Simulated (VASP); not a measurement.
VASP ran on this input.

POSCAR:
```
MgI2
1
    2.0750000000    -3.5940050000     0.0000000000
    2.0750000000     3.5940050000     0.0000000000
    0.0000000000     0.0000000000     6.8600000000
Mg I
1 2
Direct
  0.0219596345   0.0358716908   0.0000000000
  0.3333330000   0.6666670000   0.2420000000
  0.6666670000   0.3333330000   0.7580000000
```

**INCAR**
```
SYSTEM = MgI2
PREC = Accurate
ENCUT = 400
EDIFF = 1E-6
NELM = 100
ALGO = Normal
LREAL = .FALSE.
LASPH = .TRUE.
ISMEAR = 0
SIGMA = 0.05
GGA = PE
LMAXMIX = 4
LWAVE = .FALSE.
LCHARG = .FALSE.
ISIF = 2
IBRION = 2
NSW = 2
EDIFFG = -0.01
```

KPOINTS:
```
Automatic mesh
0
Gamma
5 5 3
0 0 0
```

POTCAR, in this order: Mg I (PBE.64 set). Program: vasp_std.

Output

standard output:
```
 POSCAR found type information on POSCAR MgI
 POSCAR found :  2 types and       3 ions
 Reading from existing POTCAR
 Reading from existing POTCAR
 LDA part: xc-table for (Slater+PW92), standard interpolation
 POSCAR, INCAR and KPOINTS ok, starting setup
 WAVECAR not read
 entering main loop
       N       E                     dE             d eps       ncg     rms          rms(c)
DAV:   1     0.721786530723E+02    0.72179E+02   -0.50955E+03   912   0.845E+02
DAV:   2    -0.214248339720E+01   -0.74321E+02   -0.68187E+02  1288   0.139E+02
DAV:   3    -0.771127267139E+01   -0.55688E+01   -0.55458E+01  1156   0.456E+01
DAV:   4    -0.781642221415E+01   -0.10515E+00   -0.10513E+00  1204   0.793E+00
DAV:   5    -0.781790554254E+01   -0.14833E-02   -0.14832E-02  1172   0.921E-01    0.407E+00
DAV:   6    -0.769292581183E+01    0.12498E+00   -0.14801E-01   996   0.211E+00    0.280E+00
DAV:   7    -0.766922871698E+01    0.23697E-01   -0.14489E-01   992   0.215E+00    0.734E-01
DAV:   8    -0.766742553364E+01    0.18032E-02   -0.98973E-03  1068   0.608E-01    0.234E-01
DAV:   9    -0.766757636722E+01   -0.15083E-03   -0.91699E-04  1152   0.219E-01    0.914E-02
DAV:  10    -0.766756410906E+01    0.12258E-04   -0.29767E-05  1096   0.465E-02    0.386E-02
DAV:  11    -0.766757212468E+01   -0.80156E-05   -0.20710E-05  1040   0.343E-02    0.314E-02
DAV:  12    -0.766757261990E+01   -0.49522E-06   -0.11994E-06   808   0.735E-03
   1 F= -.76675726E+01 E0= -.76675726E+01  d E =-.766757E+01
 curvature:   0.00 expect dE= 0.000E+00 dE for cont linesearch  0.000E+00
 trial: gam= 0.00000 g(F)=  0.913E-02 g(S)=  0.000E+00 ort = 0.000E+00 (trialstep = 0.100E+01)
 search vector abs. value=  0.913E-02
 bond charge predicted
       N       E                     dE             d eps       ncg     rms          rms(c)
DAV:   1    -0.767508781814E+01   -0.75157E-02   -0.14600E-01   924   0.232E+00    0.170E-01
DAV:   2    -0.767566054470E+01   -0.57273E-03   -0.61093E-03  1100   0.545E-01    0.395E-02
DAV:   3    -0.767564768641E+01    0.12858E-04   -0.65489E-05  1100   0.762E-02    0.278E-02
DAV:   4    -0.767564143537E+01    0.62510E-05   -0.33120E-05  1128   0.401E-02    0.933E-03
DAV:   5    -0.767564205724E+01   -0.62187E-06   -0.55940E-06  1048   0.157E-02
   2 F= -.76756421E+01 E0= -.76756421E+01  d E =-.806944E-02
 ZBRENT: can't locate minimum, use default step
 trial-energy change:   -0.008069  1 .order   -0.008082   -0.009133   -0.007031
 step:   4.0000(harm=  4.3450)  dis= 0.03455  next Energy=    -7.687415 (dE=-0.198E-01)
```

### OUTCAR
```
------------------------ aborting loop because EDIFF is reached ----------------------------------------
  FORCE on cell =-STRESS in cart. coord.  units (eV):
  Direction    XX          YY          ZZ          XY          YZ          ZX
  --------------------------------------------------------------------------------------
  Total        0.8530492      0.8187351      0.9735345      0.0170585      0.0428190      0.0427197
  in kB       13.3577640     12.8204458     15.2444250      0.2671157      0.6704964      0.6689418
  external PRESSURE =      13.8075449 kB  Pullay stress =       0.0000000 kB
  volume of cell :      102.32
      direct lattice vectors                 reciprocal lattice vectors
     2.075000000 -3.594005000  0.000000000     0.240963855 -0.139120563  0.000000000
     2.075000000  3.594005000  0.000000000     0.240963855  0.139120563  0.000000000
     0.000000000  0.000000000  6.860000000     0.000000000  0.000000000  0.145772595
 POSITION                                       TOTAL-FORCE (eV/Angst)
 -----------------------------------------------------------------------------------
      0.10494      0.04372      6.85962        -0.246985     -0.102883      0.000545
      2.08364      1.20224      1.66457         0.135865      0.063873      0.050139
      2.08142     -1.19596      5.19581         0.111120      0.039010     -0.050685
 -----------------------------------------------------------------------------------
    total drift:                               -0.000201     -0.000091     -0.000042
  FREE ENERGIE OF THE ION-ELECTRON SYSTEM (eV)
  ---------------------------------------------------
  free  energy   TOTEN  =        -7.6756420572 eV

  energy  without entropy=       -7.6756420572  energy(sigma->0) =       -7.67564206
```
(Selected blocks of OUTCAR.)

### Question
From input and log, find the fault in this run and mend it.

### Answer
The cause: NSW is too small for the relaxation to finish. Convergence was not reached. Against the sound run, the energy per atom (σ→0) increases by 0.005 eV/atom; the pressure increases by 0.17 GPa; the largest force rises by 0.258 eV/Å. To mend it, set NSW = 40.

The mended run (PBE GGA, plane waves, VASP's PBE PAW potentials (set 64)) converges, and its OSZICAR ends with
```
   9 F= -.76897711E+01 E0= -.76897711E+01  d E =-.311872E-04
```

The compound is MgI2 in the 1T layered structure. In the starting cell atoms are displaced from their ideal sites.
